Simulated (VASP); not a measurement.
CsBr (CsCl type) is relaxed at rising pressure, each step from the one before. Symmetry mostly holds the structure type, and other phases were not tried. The mesh follows the cell, and a change of mesh leaves a small step in the series.

Given:

```xyz
2
Lattice="4.3865 0.0000 0.0000 0.0000 4.3865 0.0000 0.0000 0.0000 4.3865" Properties=species:S:1:pos:R:3 pbc="T T T"
Cs     0.0000     0.0000     0.0000
Br     2.1932     2.1932     2.1932
```

Calculation: PBE GGA, VASP's PBE PAW potentials (set 64) (plane waves; VASP). Numerical set-up: 500 eV cut-off, 6×6×6 Γ-centred mesh, Gaussian smearing of 0.050 eV, potentials Cs_sv Br.

Unless said otherwise, spin-orbit coupling is left out, though it shifts the bands of the heavy elements here.

```
P (GPa)  V (Å³/atom)  H − H(0) (eV/atom)  space group  gap on the mesh (eV)  k-mesh
-------  -----------  ------------------  -----------  --------------------  ------
0              42.20               0.000        Pm-3m                  4.25   6×6×6
5                [?]                 [?]        Pm-3m                  4.64   7×7×7
10             30.14               2.153        Pm-3m                  4.31   7×7×7
20             26.24               3.899        Pm-3m                  3.74   7×7×7
30             23.93               5.460        Pm-3m                  3.24   7×7×7
45               [?]                 [?]        Pm-3m                  2.57   8×8×8
```

### Question
Fill in the missing entries.

### Answer

- 45, V (Å³/atom): 21.65
- 45, H − H(0) (eV/atom): 7.586
- 5, V (Å³/atom): 33.82
- 5, H − H(0) (eV/atom): 1.161

Pressures at which the relaxation failed are left out.

The compound is CsBr in the CsCl type structure.
